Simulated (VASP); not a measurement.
Here is the system:

```
MgSe
1.0
    0.00000     2.79667     2.76693
    2.65500     0.00000     2.76693
    2.65500     2.79667     0.00000
Mg Se
1 1
Cartesian
  0.00000   0.00000   0.00000
  2.68892   2.79667   2.76693
```

The numbers are results of PBE GGA, VASP's PBE PAW potentials (set 64) (plane waves; VASP 6.6.1), not measurements. Settings: 400 eV cut-off, 8×8×8 Γ-centred mesh, Gaussian smearing of 0.050 eV, potentials Mg Se.

### Question
Which forces act on the atoms, in eV/Å?

### Answer

```json
[
 {"atom": "Mg1", "Fx": "0.142", "Fy": "0.000", "Fz": "0.000"},
 {"atom": "Se2", "Fx": "-0.142", "Fy": "0.000", "Fz": "0.000"}
]
```

### Question
Give the stress tensor in GPa (positive for a compressed cell).

### Answer

```
 4.26   0.00   0.00
 0.00  -0.68   0.00
 0.00   0.00   0.15
```
The pressure is its mean diagonal, 1.24 GPa.

The compound is MgSe in the rock salt structure. The cell was not relaxed at this level, atoms are displaced from their ideal sites.
